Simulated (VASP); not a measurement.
# HfPbS3 (perovskite type (invented)) (Pm-3m) in VASP: single point with PBE

Aim: the single point of HfPbS3 (perovskite type (invented)) with PBE.

Everything below comes from runs of VASP 6.6.1. Logs are shortened: lines on timing, memory, paths and dates and some standing lists are left out, and cuts for length are marked.

## 1. The cell of the first run

It takes space group Pm-3m (No. 221, cubic). Conventional cell: a = 4.944 Å, b = 4.944 Å, c = 4.944 Å, α = 90.00°, β = 90.00°, γ = 90.00°. Pb (site symmetry m-3m) has 12 S at 3.50 Å and 8 Hf at 4.28 Å within 4.6 Å. Within 3.3 Å of Hf (site symmetry m-3m) lie 6 S at 2.47 Å. Within 3.3 Å of S (site symmetry 4/mmm) lie 2 Hf at 2.47 Å.

## 2. Single point, PBE (strain hydro of -0.005)

INCAR reads:

```
PREC = Accurate
ENCUT = 520
EDIFF = 1E-6
ISMEAR = 0
SIGMA = 0.01
LREAL = F
LASPH = T
NELM = 60
ALGO = Normal
ISIF = 2
LWAVE = F
LCHARG = F
GGA = PE
NBANDS = 29
```

KPOINTS reads:

```
regular mesh
0
Gamma
  4 4 4
```

POSCAR reads:

```
HfPbS3
1.0
    4.9443204475      0.0000000000      0.0000000000
    0.0000000000      4.9443204475      0.0000000000
    0.0000000000      0.0000000000      4.9443204475
Pb Hf S
1 1 3
Direct
    0.0000000000      0.0000000000      0.0000000000
    0.5000000000      0.5000000000      0.5000000000
    0.5000000000      0.5000000000      0.0000000000
    0.5000000000      0.0000000000      0.5000000000
    0.0000000000      0.5000000000      0.5000000000
```

Potentials or basis: VASP PAW PBE potentials, release 64 (Pb_d, Hf_pv, S).

Run with:

```sh
cat potpaw_PBE.64/Pb_d/POTCAR potpaw_PBE.64/Hf_pv/POTCAR potpaw_PBE.64/S/POTCAR > POTCAR
mpirun -np 1 vasp_std > vasp.out
```

OUTCAR:

```text
PREC = Accurate
   ENCUT = 520
   EDIFF = 1E-6
   ISMEAR = 0
   LREAL = F
   LASPH = T
   NELM = 60
   ISIF = 2
   GGA = PE

 ion  position               nearest neighbor table
   1  0.000  0.000  0.000-
   2  0.500  0.500  0.500-   3 2.47   4 2.47   5 2.47   3 2.47   4 2.47   5 2.47
   3  0.500  0.500  0.000-   2 2.47   2 2.47
   4  0.500  0.000  0.500-   2 2.47   2 2.47
   5  0.000  0.500  0.500-   2 2.47   2 2.47

  LATTYP: Found a simple cubic cell.
 ALAT       =     4.9443204475

  Lattice vectors:

 A1 = (   4.9443204475,   0.0000000000,   0.0000000000)
 A2 = (   0.0000000000,   4.9443204475,   0.0000000000)
 A3 = (   0.0000000000,   0.0000000000,   4.9443204475)

Analysis of symmetry for initial positions (statically):
=====================================================================
 Subroutine PRICEL returns:
 Original cell was already a primitive cell.

 Routine SETGRP: Setting up the symmetry group for a
 simple cubic supercell.

 Subroutine GETGRP returns: Found 48 space group operations
 (whereof 48 operations were pure point group operations)
 out of a pool of 48 trial point group operations.

The static configuration has the point symmetry O_h .

Analysis of symmetry for dynamics (positions and initial velocities):
=====================================================================
 Subroutine PRICEL returns:
 Original cell was already a primitive cell.

 Routine SETGRP: Setting up the symmetry group for a
 simple cubic supercell.

 Subroutine GETGRP returns: Found 48 space group operations
 (whereof 48 operations were pure point group operations)
 out of a pool of 48 trial point group operations.

The dynamic configuration has the point symmetry O_h .

 Subroutine INISYM returns: Found 48 space group operations
 (whereof 48 operations are pure point group operations),
 and found     1 'primitive' translations

----------------------------------------------------------------------------------------

                                     Primitive cell

  volume of cell :     120.8704

  direct lattice vectors                    reciprocal lattice vectors
     4.944320447  0.000000000  0.000000000     0.202252263  0.000000000  0.000000000
     0.000000000  4.944320447  0.000000000     0.000000000  0.202252263  0.000000000
     0.000000000  0.000000000  4.944320447     0.000000000  0.000000000  0.202252263

  length of vectors
     4.944320447  4.944320447  4.944320447     0.202252263  0.202252263  0.202252263

  position of ions in fractional coordinates (direct lattice)
     0.000000000  0.000000000  0.000000000
     0.500000000  0.500000000  0.500000000
     0.500000000  0.500000000  0.000000000
     0.500000000  0.000000000  0.500000000
     0.000000000  0.500000000  0.500000000

  ion indices of the primitive-cell ions
   primitive index   ion index
                 1           1
                 2           2
                 3           3
                 4           4
                 5           5

----------------------------------------------------------------------------------------

 KPOINTS: regular mesh

Automatic generation of k-mesh.
 Grid dimensions read from file:
 generate k-points for:    4    4    4

 Generating k-lattice:

  Cartesian coordinates                     Fractional coordinates (reciprocal lattice)
     0.050563066  0.000000000  0.000000000     0.250000000  0.000000000  0.000000000
     0.000000000  0.050563066  0.000000000     0.000000000  0.250000000  0.000000000
     0.000000000  0.000000000  0.050563066     0.000000000  0.000000000  0.250000000

  Length of vectors
     0.050563066  0.050563066  0.050563066

  Shift w.r.t. Gamma in fractional coordinates (k-lattice)
     0.000000000  0.000000000  0.000000000

 Subroutine IBZKPT returns following result:
 ===========================================

 Found     10 irreducible k-points:

 Following reciprocal coordinates:
            Coordinates               Weight
  0.000000  0.000000  0.000000      1.000000
  0.250000  0.000000  0.000000      6.000000
  0.500000  0.000000  0.000000      3.000000
  0.250000  0.250000  0.000000     12.000000
  0.500000  0.250000  0.000000     12.000000
  0.500000  0.500000  0.000000      3.000000
  0.250000  0.250000  0.250000      8.000000
  0.500000  0.250000  0.250000     12.000000
  0.500000  0.500000  0.250000      6.000000
  0.500000  0.500000  0.500000      1.000000
   k-points           NKPTS =     10   k-points in BZ     NKDIM =     10   number of bands    NBANDS=     29
   number of dos      NEDOS =    301   number of ions     NIONS =      5
   total plane-waves  NPLWV =  64000
   dimension x,y,z NGX =    40 NGY =   40 NGZ =   40
   dimension x,y,z NGXF=    80 NGYF=   80 NGZF=   80
   ions per type =               1   1   3
   NGX,Y,Z   is equivalent  to a cutoff of  13.45, 13.45, 13.45 a.u.
   NGXF,Y,Z  is equivalent  to a cutoff of  26.90, 26.90, 26.90 a.u.
 SYSTEM =  unknown system
   PREC   = accura    normal or accurate (medium, high low for compatibility)
   ISTART =      0    job   : 0-new  1-cont  2-samecut
   ICHARG =      2    charge: 1-file 2-atom 10-const
   ISPIN  =      1    spin polarized calculation?
   LNONCOLLINEAR =      F non collinear calculations
   LSORBIT =      F    spin-orbit coupling
   LASPH  =      T    aspherical Exc in radial PAW
   ENCUT  =  520.0 eV  38.22 Ry    6.18 a.u.   9.19  9.19  9.19*2*pi/ulx,y,z
   NELM   =     60;   NELMIN=  2; NELMDL= -5     # of ELM steps
   EDIFF  = 0.1E-05   stopping-criterion for ELM
   LREAL  =      F    real-space projection
   EDIFFG = 0.1E-04   stopping-criterion for IOM
   NSW    =      0    number of steps for IOM
   IBRION =     -1    ionic relax: 0-MD 1-quasi-New 2-CG
   NFREE  =      0    steps in history (QN), initial steepest desc. (CG)
   ISIF   =      2    stress and relaxation
   ISYM   =      2    0-nonsym 1-usesym 2-fastsym
   POTIM  = 0.5000    time-step for ionic-motion
   TEBEG  =    0.0;   TEEND  =   0.0 temperature during run
   PSTRESS=    0.0 pullay stress
   NELECT =      42.0000    total number of electrons
   NUPDOWN=      -1.0000    fix difference up-down
   EMIN   =  10.00;   EMAX   =-10.00  energy-range for DOS
   EFERMI =   0.00;   METHOD = LEGACY
   ISMEAR =     0;   SIGMA  =   0.01  broadening in eV -4-tet -1-fermi 0-gaus
   EFERMI_NEDOS =   21; number of points for ismear=-14 and -15
   IALGO  =     38    algorithm
   IMIX   =      4    mixing-type and parameters
     AMIX     =   0.40;   BMIX     =  1.00
     AMIX_MAG =   1.60;   BMIX_MAG =  1.00
  volume/ion in A,a.u.               =      24.17       163.13
  Fermi-wavevector in a.u.,A,eV,Ry     =   1.150936  2.174954 18.023019  1.324655
  Thomas-Fermi vector in A             =   2.287597
   LORBIT       =      0    0 simple, 1 ext, 2 COOP (PROOUT), +10 PAW based schemes
   GGA     = PE    functional components
   LHFCALC =     F    Hartree Fock is set to
   AEXX    =    0.0000 exact exchange contribution
   IVDW    =     0    specifies the selected vdW correction
   LEPSILON=     F    determine dielectric tensor
   LRPA    =     F    only Hartree local field effects (RPA)
 non-spin polarized calculation
 Gauss-broadening in eV      SIGMA  =   0.01
  energy-cutoff  :      520.00
  volume of cell :      120.87
 maximum number of plane-waves:      3294
 NGX is ok and might be reduce to    40
   NGX = 19   NGY = 19   NGZ = 19

 number of electron      41.9999997 magnetization

 Free energy of the ion-electron system (eV)
  ---------------------------------------------------
  ext. energy  EPLUGINS =         0.00000000
  ---------------------------------------------------
  free energy    TOTEN  =       -30.46475172 eV

  energy without entropy =      -30.46475172  energy(sigma->0) =      -30.46475172

 E-fermi :   4.6016     XC(G=0):  -9.6846

 val. band max:        4.5532415940   @ k =   0.5000   0.5000   0.5000
 cond. band min:       5.2598921658   @ k =   0.5000   0.0000   0.0000
 fundamental gap:      0.7066505718
 Fermi energy:         4.6015822325

 k-point     1 :       0.0000    0.0000    0.0000
  band No.  band energies     occupation
      1     -26.4501      2.00000
      2     -26.4501      2.00000
      3     -26.4501      2.00000
      4     -13.1598      2.00000
      5     -13.1598      2.00000
      6     -13.1487      2.00000
[... 21 lines left out ...]
     28       7.9466      0.00000
     29       7.9466      0.00000

 k-point     2 :       0.2500    0.0000    0.0000
  band No.  band energies     occupation
      1     -26.4564      2.00000
      2     -26.4499      2.00000
      3     -26.4499      2.00000
      4     -13.1589      2.00000
      5     -13.1561      2.00000
      6     -13.1500      2.00000
[... 21 lines left out ...]
     28       7.9595      0.00000
     29       8.7677      0.00000

 k-point     3 :       0.5000    0.0000    0.0000
  band No.  band energies     occupation
      1     -26.4626      2.00000
      2     -26.4498      2.00000
      3     -26.4498      2.00000
      4     -13.1580      2.00000
      5     -13.1525      2.00000
      6     -13.1513      2.00000
[... 21 lines left out ...]
     28       7.9826      0.00000
     29       8.8937      0.00000

 k-point     4 :       0.2500    0.2500    0.0000
  band No.  band energies     occupation
      1     -26.4562      2.00000
      2     -26.4562      2.00000
      3     -26.4498      2.00000
      4     -13.1569      2.00000
      5     -13.1539      2.00000
      6     -13.1523      2.00000
[... 149 lines left out ...]
     28      10.2325      0.00000
     29      10.9784      0.00000

 k-point     9 :       0.5000    0.5000    0.2500
  band No.  band energies     occupation
      1     -26.4622      2.00000
      2     -26.4622      2.00000
      3     -26.4558      2.00000
      4     -13.1573      2.00000
      5     -13.1540      2.00000
      6     -13.1540      2.00000
[... 21 lines left out ...]
     28      10.2725      0.00000
     29      11.7451      0.00000

 k-point    10 :       0.5000    0.5000    0.5000
  band No.  band energies     occupation
      1     -26.4620      2.00000
      2     -26.4620      2.00000
      3     -26.4620      2.00000
      4     -13.1566      2.00000
      5     -13.1566      2.00000
      6     -13.1566      2.00000
[... 21 lines left out ...]
     28      10.6895      0.00000
     29      10.6895      0.00000

------------------------ aborting loop because EDIFF is reached ----------------------------------------

  FORCE on cell =-STRESS in cart. coord.  units (eV):
  Direction    XX          YY          ZZ          XY          YZ          ZX
  --------------------------------------------------------------------------------------
  -------------------------------------------------------------------------------------
  Total        0.7309668      0.7309668      0.7309668     -0.0000000     -0.0000000     -0.0000000
  in kB        9.6892106      9.6892106      9.6892106     -0.0000000     -0.0000000     -0.0000000
  external PRESSURE =       9.6892106 kB  Pullay stress =       0.0000000 kB

 VOLUME and BASIS-vectors are now :
 -----------------------------------------------------------------------------
  energy-cutoff  :      520.00
  volume of cell :      120.87
      direct lattice vectors                 reciprocal lattice vectors
     4.944320447  0.000000000  0.000000000     0.202252263  0.000000000  0.000000000
     0.000000000  4.944320447  0.000000000     0.000000000  0.202252263  0.000000000
     0.000000000  0.000000000  4.944320447     0.000000000  0.000000000  0.202252263

 POSITION                                       TOTAL-FORCE (eV/Angst)
 -----------------------------------------------------------------------------------
      0.00000      0.00000      0.00000         0.000000      0.000000      0.000000
      2.47216      2.47216      2.47216         0.000000      0.000000      0.000000
      2.47216      2.47216      0.00000         0.000000      0.000000      0.000000
      2.47216      0.00000      2.47216         0.000000      0.000000      0.000000
      0.00000      2.47216      2.47216         0.000000      0.000000      0.000000
 -----------------------------------------------------------------------------------
    total drift:                                0.000000     -0.000000     -0.000000

  FREE ENERGIE OF THE ION-ELECTRON SYSTEM (eV)
  ---------------------------------------------------
  free  energy   TOTEN  =       -30.4647517200 eV

  energy  without entropy=      -30.4647517200  energy(sigma->0) =      -30.46475172
```

It took 16 s on 1 thread of Intel Xeon 6975P-C (Granite Rapids), shared host; peak memory 0.26 GiB.

What came out:

| Quantity | Value |
| --- | --- |
| Free energy | -30.4648 eV |
| Pressure | 1.0 GPa |
| Band gap on the k mesh | 0.71 eV (least direct gap 0.97 eV) |

Levels at points of the mesh, in eV from the valence-band top:
| k point | band 17 | band 18 | band 19 | band 20 | band 21 | band 22 | band 23 | band 24 | band 25 | band 26 |
| --- | --- | --- | --- | --- | --- | --- | --- | --- | --- | --- |
| (0.00, 0.00, 0.00) | -1.25 | -1.25 | -0.84 | -0.84 | -0.84 | 0.77 | 0.77 | 0.77 | 3.37 | 3.37 |
| (0.50, 0.00, 0.00) | -2.95 | -1.68 | -1.40 | -0.77 | -0.77 | 0.71 | 0.85 | 2.26 | 2.26 | 3.42 |
| (0.50, 0.50, 0.00) | -2.68 | -2.61 | -2.61 | -2.26 | 0.00 | 0.97 | 2.70 | 2.70 | 3.45 | 3.45 |
| (0.50, 0.50, 0.50) | -3.95 | -3.95 | 0.00 | 0.00 | 0.00 | 2.54 | 2.54 | 2.54 | 5.20 | 5.20 |

Caveat: the cell differs from its parent crystal (strain hydro of -0.005); spin-orbit coupling is left out, which moves the levels of the heavy elements. A k mesh can miss the band edges.
